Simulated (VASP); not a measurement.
Method: r2SCAN meta-GGA, VASP's PBE PAW potentials (set 64) (plane waves; VASP).

A VASP calculation is set up with these files.

KPOINTS:
```
Automatic mesh
0
gamma
4 4 4
0 0 0
```

**INCAR**
```
SYSTEM=CsSnI3
PREC=Accurate; ENCUT=400; LREAL=.False.
LASPH=.True.
EDIFF=1E-6; NELM=100; ALGO=Normal
LMAXMIX=4; LMIXTAU=.True.
ISMEAR=0; SIGMA=0.05
METAGGA=R2SCAN
IBRION=2; NSW=60; ISIF=3
EDIFFG=-0.02
LWAVE=.False.; LCHARG=.False.
```

### POSCAR
```
CsSnI3
1
    6.1799610735    -0.0000000000     0.0000000000
   -0.0000000000     6.1799610735    -0.0000000000
    0.0000000000    -0.0000000000     6.1799610735
Cs Sn I
1 1 3
Direct
  0.0000000000   0.0000000000   0.0000000000
  0.5000000000   0.5000000000   0.5000000000
  0.5000000000   0.0000000000   0.5000000000
  0.0000000000   0.5000000000   0.5000000000
  0.5000000000   0.5000000000   0.0000000000
```

POTCAR, in this order: Cs_sv Sn_d I (PBE.64 set). Program: vasp_std.

The run wrote:

OSZICAR:
```
       N       E                     dE             d eps       ncg     rms          rms(c)
DAV:   1     0.208245890812E+03    0.20825E+03   -0.16544E+04   536   0.131E+03
DAV:   2    -0.999395190925E+02   -0.30819E+03   -0.30176E+03   658   0.287E+02
DAV:   3    -0.135091130746E+03   -0.35152E+02   -0.34697E+02   606   0.112E+02
DAV:   4    -0.136328728168E+03   -0.12376E+01   -0.12290E+01   646   0.255E+01
DAV:   5    -0.136368466383E+03   -0.39738E-01   -0.39730E-01   812   0.418E+00    0.487E+00
DAV:   6    -0.132239232202E+03    0.41292E+01   -0.13056E+00   640   0.117E+01    0.408E+00
DAV:   7    -0.127110149868E+03    0.51291E+01   -0.15828E+00   564   0.688E+00    0.143E+00
DAV:   8    -0.128076807387E+03   -0.96666E+00   -0.49706E-01   628   0.418E+00    0.423E-01
DAV:   9    -0.128572709568E+03   -0.49590E+00   -0.21245E-01   548   0.286E+00    0.540E-01
DAV:  10    -0.128553784184E+03    0.18925E-01   -0.23701E-01   528   0.434E+00    0.402E-01
DAV:  11    -0.128493655850E+03    0.60128E-01   -0.11842E-01   528   0.302E+00    0.157E-01
DAV:  12    -0.128585309654E+03   -0.91654E-01   -0.12423E-01   522   0.293E+00    0.263E-01
DAV:  13    -0.128586308993E+03   -0.99934E-03   -0.10606E-02   540   0.835E-01    0.113E-01
DAV:  14    -0.128609846222E+03   -0.23537E-01   -0.95843E-03   562   0.820E-01    0.536E-02
DAV:  15    -0.128608309858E+03    0.15364E-02   -0.62142E-03   530   0.653E-01    0.570E-02
DAV:  16    -0.128609327996E+03   -0.10181E-02   -0.30291E-03   526   0.406E-01    0.582E-02
DAV:  17    -0.128611172196E+03   -0.18442E-02   -0.65566E-04   536   0.222E-01    0.420E-02
DAV:  18    -0.128611578908E+03   -0.40671E-03   -0.51273E-04   574   0.195E-01    0.245E-02
DAV:  19    -0.128611567301E+03    0.11608E-04   -0.32668E-05   630   0.329E-02    0.322E-02
DAV:  20    -0.128611514278E+03    0.53023E-04   -0.12855E-05   558   0.308E-02    0.379E-02
DAV:  21    -0.128611464929E+03    0.49348E-04   -0.10736E-05   600   0.327E-02    0.596E-02
DAV:  22    -0.128611591656E+03   -0.12673E-03   -0.96758E-05   534   0.961E-02    0.499E-03
DAV:  23    -0.128611596010E+03   -0.43541E-05   -0.94446E-06   598   0.277E-02    0.117E-02
DAV:  24    -0.128611596243E+03   -0.23309E-06   -0.15052E-06   342   0.125E-02
   1 F= -.12861160E+03 E0= -.12861160E+03  d E =-.128612E+03
       N       E                     dE             d eps       ncg     rms          rms(c)
DAV:   1    -0.128756569898E+03   -0.14497E+00   -0.34413E+00   608   0.172E+01    0.216E+00
DAV:   2    -0.128653435415E+03    0.10313E+00   -0.18414E-01   580   0.408E+00    0.930E-01
DAV:   3    -0.128619667764E+03    0.33768E-01   -0.10167E-01   642   0.271E+00    0.393E-01
DAV:   4    -0.128622833834E+03   -0.31661E-02   -0.99039E-03   520   0.712E-01    0.239E-01
DAV:   5    -0.128616628546E+03    0.62053E-02   -0.99251E-03   520   0.749E-01    0.133E-01
DAV:   6    -0.128622791857E+03   -0.61633E-02   -0.65523E-03   524   0.609E-01    0.359E-02
DAV:   7    -0.128622887347E+03   -0.95490E-04   -0.32501E-04   546   0.144E-01    0.155E-02
DAV:   8    -0.128622907750E+03   -0.20403E-04   -0.13053E-04   526   0.939E-02    0.126E-02
DAV:   9    -0.128622955337E+03   -0.47587E-04   -0.38861E-05   524   0.510E-02    0.317E-03
DAV:  10    -0.128622957558E+03   -0.22215E-05   -0.60248E-06   504   0.183E-02    0.959E-04
DAV:  11    -0.128622958239E+03   -0.68055E-06   -0.26946E-06   448   0.141E-02
   2 F= -.12862296E+03 E0= -.12862296E+03  d E =-.113620E-01
       N       E                     dE             d eps       ncg     rms          rms(c)
DAV:   1    -0.128631494004E+03   -0.85364E-02   -0.20523E-01   608   0.411E+00    0.535E-01
DAV:   2    -0.128625217572E+03    0.62764E-02   -0.11107E-02   580   0.107E+00    0.228E-01
DAV:   3    -0.128623217489E+03    0.20001E-02   -0.61379E-03   646   0.655E-01    0.994E-02
DAV:   4    -0.128623352305E+03   -0.13482E-03   -0.61958E-04   522   0.178E-01    0.589E-02
DAV:   5    -0.128623034279E+03    0.31803E-03   -0.62386E-04   524   0.188E-01    0.328E-02
DAV:   6    -0.128623346754E+03   -0.31248E-03   -0.38027E-04   526   0.148E-01    0.882E-03
DAV:   7    -0.128623352521E+03   -0.57665E-05   -0.22604E-05   544   0.378E-02    0.344E-03
DAV:   8    -0.128623356046E+03   -0.35250E-05   -0.70450E-06   524   0.215E-02    0.293E-03
DAV:   9    -0.128623358114E+03   -0.20681E-05   -0.12148E-06   344   0.889E-03    0.850E-04
DAV:  10    -0.128623358321E+03   -0.20689E-06   -0.52166E-07   312   0.637E-03
   3 F= -.12862336E+03 E0= -.12862336E+03  d E =-.117621E-01
```

File OUTCAR:
```
------------------------ aborting loop because EDIFF is reached ----------------------------------------
  FORCE on cell =-STRESS in cart. coord.  units (eV):
  Direction    XX          YY          ZZ          XY          YZ          ZX
  --------------------------------------------------------------------------------------
  Total       -0.0126881     -0.0126881     -0.0126881     -0.0000000     -0.0000000      0.0000000
  in kB       -0.0836294     -0.0836294     -0.0836294     -0.0000000     -0.0000000      0.0000000
  external PRESSURE =      -0.0836294 kB  Pullay stress =       0.0000000 kB
  volume of cell :      243.08
      direct lattice vectors                 reciprocal lattice vectors
     6.240923423 -0.000000000  0.000000000     0.160232698  0.000000000 -0.000000000
    -0.000000000  6.240923423 -0.000000000     0.000000000  0.160232698  0.000000000
     0.000000000 -0.000000000  6.240923423    -0.000000000  0.000000000  0.160232698
 POSITION                                       TOTAL-FORCE (eV/Angst)
 -----------------------------------------------------------------------------------
      0.00000      0.00000      0.00000         0.000000      0.000000      0.000000
      3.12046      3.12046      3.12046        -0.000000      0.000000      0.000000
      3.12046     -0.00000      3.12046         0.000000     -0.000000      0.000000
     -0.00000      3.12046      3.12046         0.000000     -0.000000      0.000000
      3.12046      3.12046      0.00000         0.000000      0.000000      0.000000
 -----------------------------------------------------------------------------------
    total drift:                                0.000000      0.000000     -0.000000
  FREE ENERGIE OF THE ION-ELECTRON SYSTEM (eV)
  ---------------------------------------------------
  free  energy   TOTEN  =      -128.6233583209 eV

  energy  without entropy=     -128.6233583209  energy(sigma->0) =     -128.62335832

 reached required accuracy - stopping structural energy minimisation
```
(Selected blocks of OUTCAR.)

CONTCAR:
```
CsSnI3
   1.00000000000000
     6.2409234230876640   -0.0000000000000000    0.0000000000000000
    -0.0000000000000000    6.2409234230876640   -0.0000000000000000
     0.0000000000000000   -0.0000000000000000    6.2409234230876640
  Cs              Sn              I
     1     1     3
Direct
     0.0000000000000000    0.0000000000000000    0.0000000000000000
     0.5000000000000000    0.5000000000000000    0.5000000000000000
     0.5000000000000000    0.0000000000000000    0.5000000000000000
     0.0000000000000000    0.5000000000000000    0.5000000000000000
     0.5000000000000000    0.5000000000000000    0.0000000000000000
```

**OUTCAR**
```
 val. band max:        2.6253501811   @ k =   0.5000   0.5000   0.5000

 cond. band min:       3.1271682189   @ k =   0.5000   0.5000   0.5000


 Fermi energy:         2.8848523759

 k-point     1 :       0.0000    0.0000    0.0000
  band No.  band energies     occupation
      1     -20.4137      2.00000
      2     -20.2784      2.00000
      3     -20.2784      2.00000
      4     -20.2537      2.00000
      5     -20.2537      2.00000
      6     -20.2537      2.00000
      7     -11.1232      2.00000
      8     -10.3828      2.00000
      9     -10.3828      2.00000
     10      -6.8341      2.00000
     11      -6.8341      2.00000
     12      -6.8341      2.00000
     13      -3.7168      2.00000
     14      -2.2694      2.00000
     15      -2.2694      2.00000
     16      -2.2694      2.00000
     17       0.1224      2.00000
     18       0.1224      2.00000
     19       0.1224      2.00000
     20       0.2722      2.00000
     21       0.2722      2.00000
     22       0.2722      2.00000
     23       5.2255      0.00000
     24       6.0429      0.00000
     25       6.0429      0.00000
     26       6.4371      0.00000

 k-point     2 :       0.2500    0.0000    0.0000
  band No.  band energies     occupation
      1     -20.4135      2.00000
      2     -20.2784      2.00000
      3     -20.2776      2.00000
      4     -20.2538      2.00000
      5     -20.2538      2.00000
      6     -20.2537      2.00000
      7     -11.0437      2.00000
      8     -10.4784      2.00000
      9     -10.3813      2.00000
     10      -6.8309      2.00000
     11      -6.8309      2.00000
     12      -6.8244      2.00000
     13      -4.3262      2.00000
     14      -2.2140      2.00000
     15      -2.2140      2.00000
     16      -1.1925      2.00000
     17       0.0186      2.00000
     18       0.0186      2.00000
     19       0.0435      2.00000
     20       0.2011      2.00000
     21       0.2011      2.00000
     22       0.2976      2.00000
...
```

Energy and stress use the plane-wave basis of the starting cell. Unless said otherwise, spin-orbit coupling is left out, though it shifts the bands of the heavy elements here.

The compound is CsSnI3 in the cubic perovskite structure, the ideal cubic form; the compound distorts at low or room temperature. This run relaxes it. Symmetry was kept, so distortions that lower it aren't found. The start is the result of an earlier pass, yet the cell edge still grows from 6.18 to 6.24 Å after the restart with a fresh basis. The lattice constant therefore isn't settled to better than about this difference, although the run reports convergence.
